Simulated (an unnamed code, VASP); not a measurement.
# ZrSnSeS3 (1T-ZrSSe under 1T-SnS2, AC): VASP beside the unnamed code

Aim: how closely do two programs agree when they are given the same cell, functional and k mesh? Of the first pair: The structure shown is the start of the unnamed-code relaxation below; VASP solves that cell, so the two are compared at the walk's first step.

Program: the unnamed code. Level of theory: plane waves, with VASP 6.6.1 beside it; PBE with D3(BJ). Results are calculated unless marked as measured.

**1. Starting point**

The cell holds 6 atoms: 1 Se, 1 Zr, 3 S and 1 Sn. Cell: a = 3.720 Å, b = 3.720 Å, c = 47.217 Å, α = 90.0°, β = 90.0°, γ = 120.0°. Vacuum lies along c.

**2. The unnamed code: relaxation, PBE with D3(BJ)**

The unnamed code runs on its default PAW (the set named soft_2) files.

The two programs are compared at the cell with which this relaxation starts, whose forces are those of its first step.

Contents of input.yaml:

```yaml
crystal:
  lattice:
    - [3.72, 0.0, 0.0]
    - [-1.86, 3.2216145021, 0.0]
    - [0.0, 0.0, 47.2174246241]
  atoms:
    - { symbol: Se, position: [0.6666666667, 0.3333333333, 0.4140420651] }
    - { symbol: Zr, position: [0.0, 0.0, 0.4516273578] }
    - { symbol: S, position: [0.3333333333, 0.6666666667, 0.4839793353] }
    - { symbol: S, position: [0.3333333333, 0.6666666667, 0.547515202] }
    - { symbol: Sn, position: [0.6666666667, 0.3333333333, 0.5667365684] }
    - { symbol: S, position: [0.0, 0.0, 0.5859579349] }
  periodic: [true, true, false]
kpoints:
  mp_grid: { grid: [12, 12, 1] }
hamiltonian:
  xc: pbe
  dispersion: d3bj
scf:
  occupations: { method: fermi_dirac, width: 0.05 }
  convergence: { dr2_threshold: 1.0e-09 }
relax:
  f_tol: 0.004
  max_steps: 90
  cell: {}
output:
  write_potential: true
  write_density: true
  volumetric_format: npy
```

The run is started by

```console
> dft run input.yaml --threads 2 --pin off --max-ram 3072MiB --backend cpu --events-out ev --progress --plain --runs-dir out
```

Numbers of over 12 decimals in the logs are rounded to 6 here.

Output:

```text
Warning: relax.cell: scf.convergence.dr2_threshold = 1e-9 eV is looser than the 1.82792479579e-10 eV advised for a relaxation that steers and ends on the stress (1e-10 eV for each atom of the cell: 6, times the square of relax.cell.stress_2d_tol = 0.05 N/m over 18.1 Å (the atoms' height at the walk's start and 5 Å past either face), 2.760e-2 GPa, over a crystal's default 0.05). What an SCF threshold leaves in a stress goes as its square root, and in the free energy as the threshold itself, and one threshold admits the most on a small cell: [figures from the program's tests cut] Set scf.convergence.dr2_threshold to 1.82792479579e-10 eV or tighter. [rest of the remark cut]
Engine: dft, x86_64-unknown-linux-gnu
Pseudopotentials: kind: paw
Pseudopotential: Se, paw, valence charge 16, recommended cutoff 420 eV (normal), Se.paw
Pseudopotential: Zr, paw, valence charge 12, recommended cutoff 420 eV (normal), Zr.paw
Pseudopotential: S, paw, valence charge 6, recommended cutoff 420 eV (normal), S.paw
Pseudopotential: Sn, paw, valence charge 14, recommended cutoff 420 eV (normal), Sn.paw
Functional definition: PBE
  parameter kappa = 0.804
  parameter beta = 0.066725
  exchange = pbe_x(kappa = kappa, mu = beta*pi^2/3)
  correlation = pbe_c(beta = beta)
Crystal: 6 atoms, lattice volume = 565.873 Å³
Basis set: ecut = 420 eV, 11113 PW (Γ), exchange–correlation on 50×50×640 points (8 copies of the dense FFT grid, shifted against one another)
Bands: 36, of which v1, the nominal top of the filled ones, is band 30 counted from 1 (29 counted from 0)
Symmetry: 6 space group operations
Space group: P3m1 (ITA 156), of the structure as read, at distance tolerance 8.3e-5 Å
k-points: 19 of 144 (time reversal used)
Non-local potential: Se, projectors of the file, l = 0: 2, l = 1: 2, l = 2: 3, l = 3: 1
Non-local potential: Zr, projectors of the file, l = 0: 3, l = 1: 2, l = 2: 2, l = 3: 2
Non-local potential: S, projectors of the file, l = 0: 2, l = 1: 2, l = 2: 2
Non-local potential: Sn, projectors of the file, l = 0: 2, l = 1: 2, l = 2: 2, l = 3: 2
PAW form: soft (Blöchl's): semilocal exchange-correlation on the pseudo side does not see the compensation charge
PAW one-centre angular grid: Se, 590 points (default); XC on 64 Gauss nodes
PAW one-centre angular grid: Zr, 590 points (default); XC on 64 Gauss nodes
PAW one-centre angular grid: S, 110 points (default); XC on 64 Gauss nodes
PAW one-centre angular grid: Sn, 590 points (default); XC on 64 Gauss nodes
Initial density: superposition of atomic densities (neutral atoms: chi_scale 0, normalization atom), corrected by the library's trained network
Initial wavefunctions: pseudopotential atomic-orbital guess
Functional: x = pbe(κ = 0.804, μ = 0.219515), c = pbe(β = 0.066725)
SCF iter   1: F=—  HF=-18386.874819 eV  |F-HF|=—  |Δ(HF+E_count)|=         —  Δρ=1.75e-3  dr2=4.66e-2  ethr=1.77e-3  ⟨swp⟩=19.2  Hψ=5192  notcnv=0
preconditioner: auto → LDOS  [insulator: Δε(μ)=0.326 eV  Ē_g=8.412 eV  σ=0.050 eV  W_gap=0.92  n_scr=28 (ndim 8)  ℏωp=8.8 eV  f_vac=0.748  D(μ)=0.06/eV (n_scr^D=2)  ε∞_Penn≈2.1  β→1.0]
SCF iter   2: F=—  HF=-18386.902503 eV  |F-HF|=—  |Δ(HF+E_count)|=   2.77e-2  Δρ=2.56e-3  dr2=2.92e-1  ethr=7.76e-5  ⟨swp⟩=4.3  Hψ=2038  notcnv=0  defer=18
SCF iter   3: F=—  HF=-18386.868529 eV  |F-HF|=—  |Δ(HF+E_count)|=   3.40e-2  Δρ=8.41e-4  dr2=3.10e-2  ethr=7.76e-5  ⟨swp⟩=4.2  Hψ=1471  notcnv=0  defer=18
SCF iter   4: F=—  HF=-18386.865087 eV  |F-HF|=—  |Δ(HF+E_count)|=   3.44e-3  Δρ=1.77e-4  dr2=7.92e-4  ethr=5.17e-5  ⟨swp⟩=2.2  Hψ=1085  notcnv=0  defer=18
SCF iter   5: F=—  HF=-18386.864982 eV  |F-HF|=—  |Δ(HF+E_count)|=   1.05e-4  Δρ=8.54e-5  dr2=2.63e-4  ethr=1.32e-6  ⟨swp⟩=3.6  Hψ=1358  notcnv=0  defer=18
SCF iter   6: F=—  HF=-18386.864953 eV  |F-HF|=—  |Δ(HF+E_count)|=   2.98e-5  Δρ=3.91e-5  dr2=1.31e-5  ethr=4.38e-7  ⟨swp⟩=2.7  Hψ=967  notcnv=0  defer=18
SCF iter   7: F=—  HF=-18386.864935 eV  |F-HF|=—  |Δ(HF+E_count)|=   1.77e-5  Δρ=1.71e-5  dr2=2.91e-6  ethr=2.18e-8  ⟨swp⟩=3.2  Hψ=1370  notcnv=0  defer=18
SCF iter   8: F=—  HF=-18386.865019 eV  |F-HF|=—  |Δ(HF+E_count)|=   8.45e-5  Δρ=6.87e-6  dr2=2.76e-7  ethr=4.85e-9  ⟨swp⟩=3.0  Hψ=1183  notcnv=0  defer=18
SCF iter   9: F=—  HF=-18386.865020 eV  |F-HF|=—  |Δ(HF+E_count)|=   2.77e-7  Δρ=2.26e-6  dr2=6.14e-8  ethr=4.61e-10  ⟨swp⟩=3.2  Hψ=1425  notcnv=0  defer=18
[...]
SCF iter   2: F=—  HF=-18390.461320 eV  |F-HF|=—  |Δ(HF+E_count)|=   5.10e-5  Δρ=5.21e-5  dr2=1.28e-4  ethr=1.31e-7  ⟨swp⟩=3.0  Hψ=1160  notcnv=0
SCF iter   3: F=—  HF=-18390.461308 eV  |F-HF|=—  |Δ(HF+E_count)|=   1.12e-5  Δρ=1.55e-5  dr2=4.49e-6  ethr=1.31e-7  ⟨swp⟩=2.4  Hψ=991  notcnv=0
SCF iter   4: F=—  HF=-18390.461385 eV  |F-HF|=—  |Δ(HF+E_count)|=   7.64e-5  Δρ=8.45e-6  dr2=1.17e-6  ethr=7.48e-9  ⟨swp⟩=3.2  Hψ=1163  notcnv=0
SCF iter   5: F=—  HF=-18390.461385 eV  |F-HF|=—  |Δ(HF+E_count)|=   8.55e-8  Δρ=3.08e-6  dr2=1.38e-7  ethr=1.95e-9  ⟨swp⟩=2.4  Hψ=912  notcnv=0
SCF iter   6: F=—  HF=-18390.461385 eV  |F-HF|=—  |Δ(HF+E_count)|=   1.02e-9  Δρ=1.43e-6  dr2=1.82e-8  ethr=2.31e-10  ⟨swp⟩=2.7  Hψ=1148  notcnv=0
SCF iter   7: F=—  HF=-18390.461385 eV  |F-HF|=—  |Δ(HF+E_count)|=   4.58e-9  Δρ=5.61e-7  dr2=1.71e-9  ethr=3.04e-11  ⟨swp⟩=2.8  Hψ=1189  notcnv=0
SCF iter   8: F=-18390.461385 eV  HF=-18390.461385 eV  |F-HF|=6.69e-10  |Δ(HF+E_count)|=   2.56e-9  Δρ=1.47e-7  dr2=2.16e-10  ethr=1.67e-12  ⟨swp⟩=12.1  Hψ=5405  notcnv=0
SCF 8 converged in 8 iterations: F = -18390.461385 eV  dr2 = 2.16e-10
relax step   8: F+E_penalty+E_count = -18390.46138473 eV  Δ(F+E_penalty+E_count) = -8.467e-5 eV  max|allowed force component| = 4.664e-3 eV/Å  Δτ_max = 0.0017 Å  P = +0.000 N/m  Ω = 553.426 Å³  energy of the carried Pulay correction = +1.019e-3 eV  fix = [c, alpha, beta]  reactions: c +0.000 N/m  (8 SCF iters, accepted)
[...]
relax step   9: F+E_penalty+E_count = -18390.46138645 eV  Δ(F+E_penalty+E_count) = -1.719e-6 eV  max|allowed force component| = 1.729e-4 eV/Å  Δτ_max = 0.0005 Å  P = -0.001 N/m  Ω = 553.417 Å³  energy of the carried Pulay correction = +1.019e-3 eV  fix = [c, alpha, beta]  reactions: c -0.000 N/m  (6 SCF iters, accepted)
[...]
relax step  10: F+E_penalty+E_count = -18390.46084427 eV  Δ(F+E_penalty+E_count) = +5.422e-4 eV  max|allowed force component| = 2.137e-4 eV/Å  Δτ_max = 0.0000 Å  P = -0.031 N/m  Ω = 553.417 Å³  fix = [c, alpha, beta]  reactions: c -0.000 N/m  stress off target by 3.09e-2 N/m on what of the cell is left free  SCF on the basis re-selected at this cell (its energy is not comparable with the rows above)  (6 SCF iters)
basis re-selected at this cell: Δ(F+E_penalty+E_count) = +5.422e-4 eV, ΔP = -0.030 N/m vs the last step (what re-selecting the basis moved, of the pressure what is left beyond the Pulay correction that the steps carried, after the strain that the cell walked since its last selection, with what the two solves' SCF thresholds leave and, on support functions, any second-order correction that the steps lacked; it is no m [...]
SCF converged after 6 iterations
Free energy (F): -18390.460844 eV
Harris-Foulkes:  -18390.460844 eV  (|F-HF|=1.35e-10)
Internal energy: -18390.460462 eV  (E = F + TS)
E sigma→0 (E₀):  -18390.460653 eV
Entropy (-TS):   -0.000382 eV (-0.064 meV/atom)
Fermi energy:    -5.505660 eV
--- Per-component energies (eV) ---
  E_band       = -1462.136228
  E_kinetic    = 959.000225
  E_local      = -218631.134133  (includes V_loc(G=0)·N_el)
  E_nonlocal   = -462.698610
  E_hartree    = 108779.381036
  E_xc         = -938.591395
  E_vxc        = -646.307072  (∫ρ·V_xc dr)
  E_paw        = -10807.825947  (= ΣΔE_a)
  E_vpaw       = -239.757659  (= ΣTr[D̂ρ^β])
  E_aug_tail   = -0.000562  (compensation charges beyond the density's cutoff)
  E_ewald      = 102713.082750
  E_disp       = -1.673827  (pairwise vdW)
  E_smearing   = -0.000382  (= −TS)
  E_closure    = 0.000000  (closes the sum)
  Σ components = -18390.460844   (vs F -18390.460844, Δ=0.00e0)
--- Forces (eV/Å), atoms counted from 1 ---
  atom   1  Se    -0.00000000     0.00000000     0.00007594
  atom   2  Zr     0.00000000    -0.00000000    -0.00006355
  atom   3  S      0.00000000    -0.00000000    -0.00006203
  atom   4  S      0.00000000    -0.00000000    -0.00017768
  atom   5  Sn     0.00000000    -0.00000000     0.00001555
  atom   6  S      0.00000000     0.00000000     0.00021411
  max |Σ_I F_I| component: 2.35e-6 eV/Å
--- 2D stress c σ (N/m, compression-positive) ---
       -0.030935      -0.000000      -0.000000
       -0.000000      -0.030935      -0.000000
       -0.000000      -0.000000      -0.000000
  P = ½ c Tr σ = -0.0309 N/m
--- Band table (eV; the first three rows and the last of 19) ---
  k-point 0: bands = [... 26 lower, -6.9718, -6.8723, -5.6881, -5.6881, -4.4649, -4.4576, -4.4576, -3.6694, ... 2 higher]
  k-point 1: bands = [... 26 lower, -6.9004, -6.7375, -6.2290, -5.9328, -4.3898, -4.1770, -4.1755, -3.5244, ... 2 higher]
  k-point 2: bands = [... 26 lower, -7.3095, -6.8787, -6.4651, -6.3249, -4.5012, -3.9479, -3.6885, -3.2812, ... 2 higher]
  k-point 18: bands = [... 26 lower, -7.7927, -7.7528, -7.4717, -7.3070, -4.2079, -3.6460, -3.2156, -2.9785, ... 2 higher]
  the weakly bound empty levels are not read free of the cell's end (no_gap_told)
--- Relaxed structure (9 steps of the walk, 9 accepted, 1 SCFs on fresh bases) ---
  F+E_penalty+E_count = -18390.46084427 eV   max|allowed force component| = 2.137e-4 eV/Å   (the final SCF, on the basis selected at the relaxed cell)
  cell:  # Å, volume = 553.4167 Å³
    - [3.678829, 0.0, 0]
    - [-1.839415, 3.185960, 0]
    - [0, 0, 47.2174246241]
  atoms:
    - { symbol: Se, position: [0.666667, 0.333333, 0.406743] }
    - { symbol: Zr, position: [-1.3803318028750262e-17, 0, 0.441832] }
    - { symbol: S, position: [0.333333, 0.666667, 0.471657] }
    - { symbol: S, position: [0.333333, 0.666667, 0.545229] }
    - { symbol: Sn, position: [0.666667, 0.333333, 0.576535] }
    - { symbol: S, position: [3.086725334074665e-17, 0, 0.607862] }
```

It took 8.8 min on 2 threads of Intel Xeon at 2.50GHz (Skylake/Cascade Lake), shared host; peak memory 0.94 GiB.

The column dr2 measures how far the density is from self-consistency, as an energy; F and HF (Harris–Foulkes) agree once it is small.

**3. VASP: single point, PBE with D3(BJ), start cell, pair 1**

The same cell, functional, mesh and smearing now go to VASP, with its own data sets.

Lines of VASP's logs that name or quote its potential files are left out.

Contents of INCAR:

```
SYSTEM = ZrSnSeS3
PREC = Accurate
ENCUT = 400
EDIFF = 1E-06
NELM = 120
ISMEAR = -1
SIGMA = 0.05
LREAL = .FALSE.
ALGO = Normal
GGA = PE
IVDW = 12
NBANDS = 31
LASPH = .TRUE.
LORBIT = 11
LWAVE = .FALSE.
LCHARG = .FALSE.
ISIF = 2
LDIPOL = .TRUE.
IDIPOL = 3
DIPOL = 0.5 0.5 0.509
LVHAR = .TRUE.
GGA_COMPAT = .FALSE.
EFERMI = MIDGAP
NELMDL = -8
KPAR = 2
```

Contents of POSCAR:

```
ZrSnSeS3
1.0
    3.7200000000      0.0000000000      0.0000000000
   -1.8600000000      3.2216150000      0.0000000000
    0.0000000000      0.0000000000     47.2174250000
Se Zr S Sn
1 1 3 1
Direct
    0.6666667184      0.3333334368      0.4140420618
    0.0000000517      0.0000001035      0.4516273600
    0.3333333851      0.6666667701      0.4839793360
    0.3333333851      0.6666667701      0.5475152023
    0.0000000517      0.0000001035      0.5859579382
    0.6666667184      0.3333334368      0.5667365596
```

Contents of KPOINTS:

```
Automatic mesh
0
Gamma
12 12 1
0 0 0
```

Potentials, in the order of the species: Se, Zr_sv, S and Sn_d (PBE family, release 64).

The run is started by

```console
> mpirun -np 2 vasp_std
```

Output:

```text
[banner, memory and clock lines left out]
running    2 mpi-ranks, on    1 nodes
 distrk:  each k-point on    1 cores,    2 groups
 distr:  one band on    1 cores,    1 groups

 POSCAR found type information on POSCAR SeZrS Sn
 POSCAR found :  4 types and       6 ions
 LDA part: xc-table for (Slater+PW92), standard interpolation
 POSCAR, INCAR and KPOINTS ok, starting setup
 FFT: planning ... GRIDC
 FFT: planning ... GRID_SOFT
 FFT: planning ... GRID
 WAVECAR not read
 entering main loop
       N       E                     dE             d eps       ncg     rms          rms(c)
DAV:   1     0.439342594942E+03    0.43934E+03   -0.18257E+04  1434   0.103E+03
DAV:   2     0.274138291498E+02   -0.41193E+03   -0.40343E+03  1630   0.273E+02
DAV:   3    -0.287782132138E+02   -0.56192E+02   -0.55849E+02  1551   0.118E+02
DAV:   4    -0.326881603581E+02   -0.39099E+01   -0.39009E+01  2012   0.277E+01
DAV:   5    -0.328428871879E+02   -0.15473E+00   -0.15470E+00  1782   0.401E+00
DAV:   6    -0.328460936387E+02   -0.32065E-02   -0.32063E-02  1780   0.711E-01
DAV:   7    -0.328462409272E+02   -0.14729E-03   -0.14729E-03  1901   0.139E-01
DAV:   8    -0.328462481973E+02   -0.72702E-05   -0.72699E-05  1908   0.267E-02    0.193E+01
DAV:   9    -0.301215769965E+02    0.27247E+01   -0.86697E+00  1406   0.175E+01    0.113E+01
DAV:  10    -0.299729634676E+02    0.14861E+00   -0.18024E+00  1688   0.664E+00    0.457E+00
DAV:  11    -0.299680340960E+02    0.49294E-02   -0.31400E-01  1631   0.294E+00    0.152E+00
DAV:  12    -0.299583091582E+02    0.97249E-02   -0.58973E-02  1493   0.150E+00    0.508E-01
DAV:  13    -0.299583121798E+02   -0.30216E-05   -0.72059E-03  1638   0.594E-01    0.174E-01
DAV:  14    -0.299581019970E+02    0.21018E-03   -0.14191E-03  1525   0.184E-01    0.515E-02
[...]
DAV:  21    -0.299583994307E+02   -0.31224E-04   -0.18630E-06  1127   0.460E-03    0.149E-03
DAV:  22    -0.299584258883E+02   -0.26458E-04   -0.58089E-07   980   0.265E-03    0.784E-04
DAV:  23    -0.299584438442E+02   -0.17956E-04   -0.39355E-07   994   0.188E-03    0.635E-04
DAV:  24    -0.299584550828E+02   -0.11239E-04   -0.20643E-07   936   0.145E-03    0.372E-04
DAV:  25    -0.299584598472E+02   -0.47644E-05   -0.88667E-08   912   0.986E-04    0.219E-04
DAV:  26    -0.299584630914E+02   -0.32441E-05   -0.81237E-08   870   0.818E-04    0.995E-05
DAV:  27    -0.299584640997E+02   -0.10083E-05   -0.18761E-08   820   0.547E-04    0.787E-05
DAV:  28    -0.299584648658E+02   -0.76613E-06   -0.13862E-08   799   0.394E-04
   1 F= -.31765331E+02 E0= -.31764853E+02  d E =-.956694E-03
```

Hardware: 2 MPI ranks of Intel Xeon 6975P-C (Granite Rapids), shared host.

[end of part 1 of 2]

[Lines on the potential files, build, host, timing and source positions are cut from VASP's logs without a mark.]

[Logs are printed without paths, hosts, clocks, repeated set-up lines and the standing remarks that a program may print on its own settings, such as how far it seeks lower states.]

[Hosts, paths, dates, database ids (printed as entryN), source tags and the programs' standing remarks are cut or masked in the printed files.]

[VASP runs that did not converge can be left out without a line of their own.]
